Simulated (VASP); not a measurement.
# KTl2MoF6 (P1) in VASP: a series of runs

The runs below take KTl2MoF6 through single point, with PBE.

All numbers are computed with VASP 6.6.1; they aren't measurements. Logs are shortened: lines on timing, memory, paths and dates and some standing lists are left out, and cuts for length are marked.

### Step 1. The cell of the first run

The typed cell holds 10 atoms: a = 6.317 Å, b = 6.391 Å, c = 6.385 Å, α = 58.09°, β = 58.25°, γ = 58.65°.

### Step 2. Single point, PBE

File INCAR:

```
SYSTEM = KTl2MoF6
ALGO = Normal
EDIFF = 1E-6
ENCUT = 520
GGA = PE
ISIF = 2
ISMEAR = -1
LASPH = .True.
LCHARG = .False.
LREAL = .False.
LWAVE = .False.
NBANDS = 56
NELM = 100
PREC = Accurate
SIGMA = 0.05
```

File KPOINTS:

```
k-points
0
Gamma
  3 3 3
  0 0 0
```

File POSCAR:

```
KTl2MoF6
1.0
    0.1299080000      4.4785440000      4.4535260000
    4.5498540000      0.0966410000      4.4867940000
    4.5333760000      4.4953330000      0.1131190000
F K Tl Mo
6 1 2 1
Direct
    0.8025195874      0.2058814394      0.2301518328
    0.2274473172      0.7880622711      0.2732024649
    0.2165899770      0.7905983248      0.7778364907
    0.7217978819      0.2258714408      0.7911998921
    0.1945050808      0.2193371062      0.8392856503
    0.7224092367      0.7719426547      0.2734996801
    0.5247693600      0.4976406373      0.4520194261
    0.2883538843      0.2979660842      0.1840454759
    0.7660320522      0.7132617085      0.7373826197
    0.9989000749      0.9705493599      0.0276213581
```

Potentials or basis: VASP PAW PBE potentials, release 64 (F, K_sv, Tl_d, Mo_sv).

Started as:

```bash
$ cat potpaw_PBE.64/F/POTCAR potpaw_PBE.64/K_sv/POTCAR potpaw_PBE.64/Tl_d/POTCAR potpaw_PBE.64/Mo_sv/POTCAR > POTCAR
$ mpirun -np 1 vasp_std > vasp.out
```

OUTCAR:

```text
SYSTEM = KTl2MoF6
   EDIFF = 1E-6
   ENCUT = 520
   GGA = PE
   ISIF = 2
   ISMEAR = -1
   LASPH = .True.
   LREAL = .False.
   NELM = 100
   PREC = Accurate

 ion  position               nearest neighbor table
   1  0.803  0.206  0.230-  10 1.97   7 2.31
   2  0.227  0.788  0.273-  10 2.14   7 2.16   9 2.89
   3  0.217  0.791  0.778-  10 1.93   7 2.77   8 2.82
   4  0.722  0.226  0.791-  10 2.28   7 2.42   8 2.59
   5  0.195  0.219  0.839-  10 1.99   7 2.72   8 2.88   9 2.92
   6  0.722  0.772  0.273-  10 2.11   7 2.14   9 2.93
   7  0.525  0.498  0.452-   6 2.14   2 2.16   1 2.31   4 2.42   5 2.72   3 2.77   9 3.64   8 3.71
                             8 3.75   9 3.84   8 3.88   9 3.91
   8  0.288  0.298  0.184-   4 2.59   3 2.82   5 2.88  10 3.47  10 3.64   7 3.71   7 3.75   7 3.88
                             9 3.94
   9  0.766  0.713  0.737-   2 2.89   5 2.92   6 2.93  10 3.61   7 3.64  10 3.80   7 3.84   7 3.91
                             8 3.94
  10  0.999  0.971  0.028-   3 1.93   1 1.97   5 1.99   6 2.11   2 2.14   4 2.28   8 3.47   9 3.61
                             8 3.64   9 3.80

  LATTYP: Found a triclinic cell.
 ALAT       =     6.2239941600
 B/A-ratio  =     0.9966344992
 C/A-ratio  =     1.0149893665
 COS(alpha) =     0.0055968273
 COS(beta)  =     0.4807424683
 COS(gamma) =     0.5048982902

  Lattice vectors:

 A1 = (   4.4199460000,  -4.3819030000,   0.0332680000)
 A2 = (   0.0164780000,  -4.3986920000,   4.3736750000)
 A3 = (  -0.1299080000,  -4.4785440000,  -4.4535260000)

Analysis of symmetry for initial positions (statically):
=====================================================================
 Subroutine PRICEL returns:
 Original cell was already a primitive cell.

 Routine SETGRP: Setting up the symmetry group for a
 triclinic supercell.

 Subroutine GETGRP returns: Found  1 space group operations
 (whereof  1 operations were pure point group operations)
 out of a pool of  2 trial point group operations.

The static configuration has the point symmetry C_1 .

Analysis of symmetry for dynamics (positions and initial velocities):
=====================================================================
 Subroutine PRICEL returns:
 Original cell was already a primitive cell.

 Routine SETGRP: Setting up the symmetry group for a
 triclinic supercell.

 Subroutine GETGRP returns: Found  1 space group operations
 (whereof  1 operations were pure point group operations)
 out of a pool of  2 trial point group operations.

The dynamic configuration has the point symmetry C_1 .

 Subroutine INISYM returns: Found  1 space group operations
 (whereof  1 operations are pure point group operations),
 and found     1 'primitive' translations

----------------------------------------------------------------------------------------

                                     Primitive cell

  volume of cell :     175.3086

  direct lattice vectors                    reciprocal lattice vectors
     0.129908000  4.478544000  4.453526000    -0.114989813  0.113090009  0.114170102
     4.549854000  0.096641000  4.486794000     0.111309290 -0.115081717  0.112481338
     4.533376000  4.495333000  0.113119000     0.112167418  0.112259321 -0.116161836

  length of vectors
     6.317287890  6.390761402  6.385320090     0.197602680  0.195667092  0.196665342

  position of ions in fractional coordinates (direct lattice)
     0.802519587  0.205881439  0.230151833
     0.227447317  0.788062271  0.273202465
     0.216589977  0.790598325  0.777836491
     0.721797882  0.225871441  0.791199892
     0.194505081  0.219337106  0.839285650
     0.722409237  0.771942655  0.273499680
     0.524769360  0.497640637  0.452019426
     0.288353884  0.297966084  0.184045476
     0.766032052  0.713261708  0.737382620
     0.998900075  0.970549360  0.027621358

  ion indices of the primitive-cell ions
   primitive index   ion index
                 1           1
                 2           2
                 3           3
                 4           4
                 5           5
                 6           6
                 7           7
                 8           8
                 9           9
                10          10

----------------------------------------------------------------------------------------

 KPOINTS: k-points

Automatic generation of k-mesh.
 Grid dimensions read from file:
 generate k-points for:    3    3    3

 Generating k-lattice:

  Cartesian coordinates                     Fractional coordinates (reciprocal lattice)
    -0.038329938  0.037696670  0.038056701     0.333333333 -0.000000000 -0.000000000
     0.037103097 -0.038360572  0.037493779     0.000000000  0.333333333 -0.000000000
     0.037389139  0.037419774 -0.038720612     0.000000000  0.000000000  0.333333333

  Length of vectors
     0.065867560  0.065222364  0.065555114

  Shift w.r.t. Gamma in fractional coordinates (k-lattice)
     0.000000000  0.000000000  0.000000000

 Subroutine IBZKPT returns following result:
 ===========================================

 Found     14 irreducible k-points:

 Following reciprocal coordinates:
            Coordinates               Weight
  0.000000  0.000000  0.000000      1.000000
  0.333333  0.000000  0.000000      2.000000
 -0.000000  0.333333 -0.000000      2.000000
  0.333333  0.333333 -0.000000      2.000000
 -0.333333  0.333333 -0.000000      2.000000
  0.000000  0.000000  0.333333      2.000000
  0.333333 -0.000000  0.333333      2.000000
 -0.333333 -0.000000  0.333333      2.000000
 -0.000000  0.333333  0.333333      2.000000
  0.333333  0.333333  0.333333      2.000000
 -0.333333  0.333333  0.333333      2.000000
 -0.000000 -0.333333  0.333333      2.000000
  0.333333 -0.333333  0.333333      2.000000
 -0.333333 -0.333333  0.333333      2.000000
   k-points           NKPTS =     14   k-points in BZ     NKDIM =     14   number of bands    NBANDS=     56
   number of dos      NEDOS =    301   number of ions     NIONS =     10
   total plane-waves  NPLWV = 110592
   dimension x,y,z NGX =    48 NGY =   48 NGZ =   48
   dimension x,y,z NGXF=    96 NGYF=   96 NGZF=   96
   ions per type =               6   1   2   1
   NGX,Y,Z   is equivalent  to a cutoff of  12.63, 12.49, 12.50 a.u.
   NGXF,Y,Z  is equivalent  to a cutoff of  25.26, 24.97, 24.99 a.u.
 SYSTEM =  KTl2MoF6
   PREC   = accura    normal or accurate (medium, high low for compatibility)
   ISTART =      0    job   : 0-new  1-cont  2-samecut
   ICHARG =      2    charge: 1-file 2-atom 10-const
   ISPIN  =      1    spin polarized calculation?
   LNONCOLLINEAR =      F non collinear calculations
   LSORBIT =      F    spin-orbit coupling
   LASPH  =      T    aspherical Exc in radial PAW
   ENCUT  =  520.0 eV  38.22 Ry    6.18 a.u.  11.75 11.88 11.87*2*pi/ulx,y,z
   NELM   =    100;   NELMIN=  2; NELMDL= -5     # of ELM steps
   EDIFF  = 0.1E-05   stopping-criterion for ELM
   LREAL  =      F    real-space projection
   EDIFFG = 0.1E-04   stopping-criterion for IOM
   NSW    =      0    number of steps for IOM
   IBRION =     -1    ionic relax: 0-MD 1-quasi-New 2-CG
   NFREE  =      0    steps in history (QN), initial steepest desc. (CG)
   ISIF   =      2    stress and relaxation
   ISYM   =      2    0-nonsym 1-usesym 2-fastsym
   POTIM  = 0.5000    time-step for ionic-motion
   TEBEG  =    0.0;   TEEND  =   0.0 temperature during run
   PSTRESS=    0.0 pullay stress
   NELECT =      91.0000    total number of electrons
   NUPDOWN=      -1.0000    fix difference up-down
   EMIN   =  10.00;   EMAX   =-10.00  energy-range for DOS
   EFERMI =   0.00;   METHOD = LEGACY
   ISMEAR =    -1;   SIGMA  =   0.05  broadening in eV -4-tet -1-fermi 0-gaus
   EFERMI_NEDOS =   21; number of points for ismear=-14 and -15
   IALGO  =     38    algorithm
   IMIX   =      4    mixing-type and parameters
     AMIX     =   0.40;   BMIX     =  1.00
     AMIX_MAG =   1.60;   BMIX_MAG =  1.00
  volume/ion in A,a.u.               =      17.53       118.30
  Fermi-wavevector in a.u.,A,eV,Ry     =   1.315692  2.486297 23.552303  1.731045
  Thomas-Fermi vector in A             =   2.445857
   LORBIT       =      0    0 simple, 1 ext, 2 COOP (PROOUT), +10 PAW based schemes
   GGA     = PE    functional components
   LHFCALC =     F    Hartree Fock is set to
   AEXX    =    0.0000 exact exchange contribution
   IVDW    =     0    specifies the selected vdW correction
   LEPSILON=     F    determine dielectric tensor
   LRPA    =     F    only Hartree local field effects (RPA)
 non-spin polarized calculation
  energy-cutoff  :      520.00
  volume of cell :      175.31
 maximum number of plane-waves:      4735
   NGX = 23   NGY = 23   NGZ = 23

 number of electron      91.0000003 magnetization

 Free energy of the ion-electron system (eV)
  ---------------------------------------------------
  ext. energy  EPLUGINS =         0.00000000
  ---------------------------------------------------
  free energy    TOTEN  =       -46.50544541 eV

  energy without entropy =      -46.35606964  energy(sigma->0) =      -46.43075753

 E-fermi :   4.3166     XC(G=0):  -9.3626

 val. band max:        4.3118891291   @ k =  -0.0000  -0.3333   0.3333
 cond. band min:       4.3190103465   @ k =  -0.0000   0.3333   0.3333
 fundamental gap:      0.0071212174
 Fermi energy:         4.3166445096

 k-point     1 :       0.0000    0.0000    0.0000
  band No.  band energies     occupation
      1     -58.0626      2.00000
      2     -32.6767      2.00000
      3     -32.2813      2.00000
      4     -31.7795      2.00000
      5     -25.1489      2.00000
      6     -20.9504      2.00000
[... 815 lines left out ...]
     55       8.1627      0.00000
     56      11.3351      0.00000

------------------------ aborting loop because EDIFF is reached ----------------------------------------

  FORCE on cell =-STRESS in cart. coord.  units (eV):
  Direction    XX          YY          ZZ          XY          YZ          ZX
  --------------------------------------------------------------------------------------
  -------------------------------------------------------------------------------------
  Total        7.1656385      4.4305888      6.5110018     -0.5879100      0.0518750     -0.6323519
  in kB       65.4880859     40.4919642     59.5052405     -5.3730170      0.4740948     -5.7791800
  external PRESSURE =      55.1617635 kB  Pullay stress =       0.0000000 kB

 VOLUME and BASIS-vectors are now :
 -----------------------------------------------------------------------------
  energy-cutoff  :      520.00
  volume of cell :      175.31
      direct lattice vectors                 reciprocal lattice vectors
     0.129908000  4.478544000  4.453526000    -0.114989813  0.113090009  0.114170102
     4.549854000  0.096641000  4.486794000     0.111309290 -0.115081717  0.112481338
     4.533376000  4.495333000  0.113119000     0.112167418  0.112259321 -0.116161836

 POSITION                                       TOTAL-FORCE (eV/Angst)
 -----------------------------------------------------------------------------------
      2.08435      4.64863      4.52382        -0.009031     -0.054349     -0.682075
      4.85365      2.32293      4.57972         0.153008     -2.550291     -0.204583
      7.15147      4.54305      4.59983        -1.005477     -0.224021      0.014008
      4.70826      6.81114      4.31748        -0.037959      1.569989      0.045667
      4.82802      4.66517      1.94529        -0.560741     -0.038254      0.833647
      4.84595      4.53942      6.71175         0.326418      0.182638      2.719665
      4.38154      4.43027      4.62102         0.110761      1.402797     -2.018507
      2.22751      2.14755      2.64192        -0.117977      0.104952     -0.487443
      6.68758      6.81442      6.69521        -0.040923     -0.069766      0.184568
      4.67084      4.69158      8.80641         1.181921     -0.323695     -0.404948
 -----------------------------------------------------------------------------------
    total drift:                                0.000819     -0.000320     -0.000179

  FREE ENERGIE OF THE ION-ELECTRON SYSTEM (eV)
  ---------------------------------------------------
  free  energy   TOTEN  =       -46.5054454131 eV

  energy  without entropy=      -46.3560696371  energy(sigma->0) =      -46.43075753
```

Run time: 4.6 min. Hardware: 1 thread of AMD EPYC 7R43 (Zen 3), shared host; peak memory 0.36 GiB.

Results:

| Property | Result |
| --- | --- |
| Free energy | -46.5054 eV |
| Pressure | 5.5 GPa |
| Largest force | 2.745 eV/Å |

Forces on the atoms (eV/Å):
```
F   -0.009 -0.054 -0.682
F    0.153 -2.550 -0.205
F   -1.005 -0.224  0.014
F   -0.038  1.570  0.046
F   -0.561 -0.038  0.834
F    0.326  0.183  2.720
K    0.111  1.403 -2.019
Tl  -0.118  0.105 -0.487
Tl  -0.041 -0.070  0.185
Mo   1.182 -0.324 -0.405
```

Caveat: the k points lie up to 0.41 Å⁻¹ apart; spin-orbit coupling is left out, which moves the levels of the heavy elements; an odd number of electrons without spin polarisation forces a metal; a magnetic or distorted state may lie lower.

### Step 3. Single point, PBE

File INCAR:

```
SYSTEM = KTl2MoF6
PREC = Accurate
ENCUT = 520
EDIFF = 1E-7
ISMEAR = -1
SIGMA = 0.05
LREAL = .False.
LASPH = .True.
NELM = 100
ALGO = Normal
ISIF = 2
LWAVE = .False.
LCHARG = .False.
GGA = PE
NBANDS = 56
```

File KPOINTS:

```
Automatic mesh
0
Gamma
  3 3 3
  0 0 0
```

File POSCAR:

```
KTl2MoF6
1.0
    0.1299080000      4.4785440000      4.4535260000
    4.5498540000      0.0966410000      4.4867940000
    4.5333760000      4.4953330000      0.1131190000
F K Tl Mo
6 1 2 1
Direct
    0.7887909248      0.1706670253      0.2620454824
    0.2205558540      0.8030381906      0.2675397996
    0.2503003287      0.7863105652      0.7725886215
    0.7283321794      0.2195783409      0.7557609231
    0.2266830026      0.2433644866      0.8167066181
    0.7021257070      0.8062334348      0.2922459632
    0.5355558663      0.4892411863      0.4537841203
    0.2885104046      0.3071908246      0.1764466014
    0.7625456502      0.7030577227      0.7456214150
    0.9953564356      0.9706127853      0.0291605577
```

Potentials or basis: VASP PAW PBE potentials, release 64 (F, K_sv, Tl_d, Mo_sv).

Started as:

```bash
$ cat potpaw_PBE.64/F/POTCAR potpaw_PBE.64/K_sv/POTCAR potpaw_PBE.64/Tl_d/POTCAR potpaw_PBE.64/Mo_sv/POTCAR > POTCAR
$ mpirun -np 1 vasp_std > vasp.out
```

Run time: 6 min. Hardware: 1 thread of AMD EPYC 7R43 (Zen 3), shared host; peak memory 0.35 GiB.

The run converged. Its results:

- Free energy: -46.3577 eV
- Pressure: 3.3 GPa
- Largest force: 3.007 eV/Å

Forces in eV/Å, atoms in the order of the input:
```
F    0.004 -0.279 -0.065
F   -0.247 -1.676 -0.305
F    0.176 -0.215  0.038
F    0.272  2.990 -0.165
F   -0.243 -0.171 -1.508
F   -0.172  0.087  1.612
K    0.196 -0.411 -0.655
Tl  -0.260  0.076 -0.526
Tl  -0.027  0.014  0.263
Mo   0.300 -0.414  1.311
```

Stress tensor (GPa, compression positive):
```
 4.24 -0.92 -0.20
-0.92  3.61 -0.53
-0.20 -0.53  1.93
```

Levels at points of the mesh, in eV from the Fermi level:
```csv
k point,band 43,band 44,band 45,band 46,band 47,band 48
"(0.00, 0.00, 0.00)",-4.45,-4.20,-0.08,0.02,0.09,1.81
```

Caveat: the k points lie up to 0.41 Å⁻¹ apart; spin-orbit coupling is left out, which moves the levels of the heavy elements; an odd number of electrons without spin polarisation forces a metal; a magnetic or distorted state may lie lower.

### Step 4. Single point, PBE

File INCAR:

```
ALGO = Normal
EDIFF = 1E-7
ENCUT = 520
GGA = PE
ISIF = 2
ISMEAR = -1
LASPH = True
LCHARG = False
LREAL = False
LWAVE = False
NBANDS = 56
NELM = 100
PREC = Accurate
SIGMA = 0.05
```

File KPOINTS:

```
k-points
0
Gamma
  3 3 3
```

File POSCAR:

```
KTl2MoF6
1.0
    0.1299080000      4.4785440000      4.4535260000
    4.5498540000      0.0966410000      4.4867940000
    4.5333760000      4.4953330000      0.1131190000
F K Tl Mo
6 1 2 1
Direct
    0.7653557341      0.1480267202      0.2920900896
    0.1840900917      0.8381978159      0.2337720363
    0.2791794711      0.7901374754      0.7627532330
    0.7854721466      0.1561830262      0.7853526639
    0.2325488779      0.2351859931      0.8137397182
    0.7136138543      0.8619252161      0.2799022096
    0.5345583000      0.4736776469      0.4666827688
    0.2881346857      0.3147809512      0.1696302334
    0.7596656784      0.6933092504      0.7533514725
    0.9940900647      0.9814605624      0.0218149746
```

Potentials or basis: VASP PAW PBE potentials, release 64 (F, K_sv, Tl_d, Mo_sv).

Started as:

```bash
$ cat potpaw_PBE.64/F/POTCAR potpaw_PBE.64/K_sv/POTCAR potpaw_PBE.64/Tl_d/POTCAR potpaw_PBE.64/Mo_sv/POTCAR > POTCAR
$ mpirun -np 1 vasp_std > vasp.out
```

OUTCAR:

```text
EDIFF = 1E-7
   ENCUT = 520
   GGA = PE
   ISIF = 2
   ISMEAR = -1
   LASPH = True
   LREAL = False
   NELM = 100
   PREC = Accurate

 ion  position               nearest neighbor table
   1  0.765  0.148  0.292-  10 1.98   7 2.30   9 2.84   8 3.02
   2  0.184  0.838  0.234-  10 1.83   7 2.64   9 3.00
   3  0.279  0.790  0.763-  10 2.05   9 2.74   8 2.76   7 2.78
   4  0.785  0.156  0.785-  10 2.01   7 2.54   8 2.85
   5  0.233  0.235  0.814-  10 2.20   7 2.42   8 2.79   9 2.93
[... 1042 lines left out ...]
  in kB       77.8382343     93.1555841     88.1891121     12.2260149     19.5256391    -10.2104894
  external PRESSURE =      86.3943102 kB  Pullay stress =       0.0000000 kB

 VOLUME and BASIS-vectors are now :
 -----------------------------------------------------------------------------
  energy-cutoff  :      520.00
  volume of cell :      175.31
      direct lattice vectors                 reciprocal lattice vectors
     0.129908000  4.478544000  4.453526000    -0.114989813  0.113090009  0.114170102
     4.549854000  0.096641000  4.486794000     0.111309290 -0.115081717  0.112481338
     4.533376000  4.495333000  0.113119000     0.112167418  0.112259321 -0.116161836

 POSITION                                       TOTAL-FORCE (eV/Angst)
 -----------------------------------------------------------------------------------
      2.09708      4.75503      4.10574         1.703969     -0.165438      1.586708
      4.89737      1.95634      4.60711        -0.098278      3.876202      0.444616
      7.08913      4.75551      4.87480        -0.193883     -0.132516      0.259625
      4.37295      7.06329      4.28772        -0.224375     -0.282020     -0.010514
      4.78926      4.72224      2.18294        -0.369338     -0.164051     -0.719702
      5.28324      4.53750      7.07704        -1.332552     -0.521150     -4.350553
      4.34026      4.53771      4.55875         0.883023     -0.171375      0.549443
      2.23864      2.08339      2.71476         0.082877     -0.135144     -0.480316
      6.66837      6.85576      6.57915         0.166481      0.107600      0.246944
      4.69354      4.64499      8.83329        -0.617924     -2.412108      2.473748
 -----------------------------------------------------------------------------------
    total drift:                                0.000338     -0.000144     -0.000139

  FREE ENERGIE OF THE ION-ELECTRON SYSTEM (eV)
  ---------------------------------------------------
  free  energy   TOTEN  =       -46.2151420828 eV

  energy  without entropy=      -46.0991172323  energy(sigma->0) =      -46.15712966
```

It took 4.4 min on 1 thread of AMD EPYC 7R43 (Zen 3), shared host; peak memory 0.35 GiB.

What came out:

* Free energy: -46.2151 eV
* Pressure: 8.6 GPa
* Largest force: 4.580 eV/Å

Forces on the atoms (eV/Å):
```
F    1.704 -0.165  1.587
F   -0.098  3.876  0.445
F   -0.194 -0.133  0.260
F   -0.224 -0.282 -0.011
F   -0.369 -0.164 -0.720
F   -1.333 -0.521 -4.351
K    0.883 -0.171  0.549
Tl   0.083 -0.135 -0.480
Tl   0.166  0.108  0.247
Mo  -0.618 -2.412  2.474
```

Stress tensor (GPa, compression positive):
```
 7.78  1.22 -1.02
 1.22  9.32  1.95
-1.02  1.95  8.82
```

Caveat: the k points lie up to 0.41 Å⁻¹ apart; spin-orbit coupling is left out, which moves the levels of the heavy elements; an odd number of electrons without spin polarisation forces a metal; a magnetic or distorted state may lie lower.
